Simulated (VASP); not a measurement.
VASP runs on FeO (rock salt, AFM-II order) share one base input (PBE GGA, plane waves, VASP's PBE PAW potentials (set 64)) and change the settings named in each case.

KPOINTS:
```
Automatic mesh
0
Gamma
8 8 8
0 0 0
```

### POSCAR
```
FeO
1
    4.3300000000     2.1650000000     2.1650000000
    2.1650000000     4.3300000000     2.1650000000
    2.1650000000     2.1650000000     4.3300000000
Fe O
2 2
Direct
  0.0000000000   0.0000000000   0.0000000000
  0.5000000000   0.5000000000   0.5000000000
  0.2500000000   0.2500000000   0.2500000000
  0.7500000000   0.7500000000   0.7500000000
```

**INCAR**
```
SYSTEM = FeO
PREC = Accurate
ENCUT = 520
EDIFF = 1E-6
NELM = 100
ALGO = Normal
LREAL = .FALSE.
LASPH = .TRUE.
ISMEAR = 0
SIGMA = 0.05
GGA = PE
LMAXMIX = 4
ISPIN = 2
MAGMOM = 4.0 -4.0 0.0 0.0
LORBIT = 10
LWAVE = .FALSE.
LCHARG = .FALSE.
ISIF = 2
```

POTCAR, in this order: Fe O (PBE.64 set). Program: vasp_std.

```
change                                                                              E(σ→0) (eV/atom)  pressure (GPa)  −TS (eV)
----------------------------------------------------------------------------------  ----------------  --------------  --------
base run                                                                                     -7.4492           -3.87   -0.0068
LDAU = .TRUE., LDAUJ = 0 0, LDAUL = 2 -1, LDAUTYPE = 2, LDAUU = 1.0 0                        -7.1822             ___       ___
LDAU = .TRUE., LDAUJ = 0 0, LDAUL = 2 -1, LDAUTYPE = 2, LDAUU = 2.0 0                        -6.9377           -1.18   -0.0055
LDAU = .TRUE., LDAUJ = 0 0, LDAUL = 2 -1, LDAUTYPE = 2, LDAUU = 3.0 0                        -6.7108           -0.35   -0.0052
LDAU = .TRUE., LDAUJ = 0 0, LDAUL = 2 -1, LDAUTYPE = 2, LDAUU = 4.0 0                        -6.4987             ___       ___
LDAU = .TRUE., LDAUJ = 0 0, LDAUL = 2 -1, LDAUTYPE = 2, LDAUU = 5.0 0                        -6.3002            0.50   -0.0049
LDAU = .TRUE., LDAUJ = 0 0, LDAUL = 2 -1, LDAUTYPE = 2, LDAUU = 6.0 0                        -6.1147            0.58   -0.0047
LDAU = .TRUE., LDAUJ = 0 0, LDAUL = 2 -1, LDAUTYPE = 2, LDAUU = 8.0 0                        -5.7828           -0.48   -0.0045
LDAU = .TRUE., LDAUJ = 0 0, LDAUL = 2 -1, LDAUTYPE = 2, LDAUU = 5.0 0, LMAXMIX = 2           -6.3002            0.56   -0.0049
```

Q: What belongs in the gaps?

A: 
- LDAU = .TRUE., LDAUJ = 0 0, LDAUL = 2 -1, LDAUTYPE = 2, LDAUU = 1.0 0, pressure (GPa): -2.34
- LDAU = .TRUE., LDAUJ = 0 0, LDAUL = 2 -1, LDAUTYPE = 2, LDAUU = 1.0 0, −TS (eV): -0.0060
- LDAU = .TRUE., LDAUJ = 0 0, LDAUL = 2 -1, LDAUTYPE = 2, LDAUU = 4.0 0, pressure (GPa): 0.21
- LDAU = .TRUE., LDAUJ = 0 0, LDAUL = 2 -1, LDAUTYPE = 2, LDAUU = 4.0 0, −TS (eV): -0.0050

Energies of different potentials or functionals have different zeros.

Left out are runs that ran out of time, are held back, or changed the cell or the kind of run, fixed moments of cells without a moment, rows past the twelfth, gaps on odd meshes, pressures of charged cells and columns that move by less than the noise.

The compound is FeO in the rock salt, AFM-II order structure. The cell was not relaxed at this level. The spin order is the one that the start imposed; others were not tried in this run. Even at U = 5 and 8 eV the runs end metallic, though real FeO is an insulator: symmetry was kept and no other filling of the Fe d orbitals was tried, so the +U energies and pressures belong to this metallic state and not necessarily to the +U ground state.
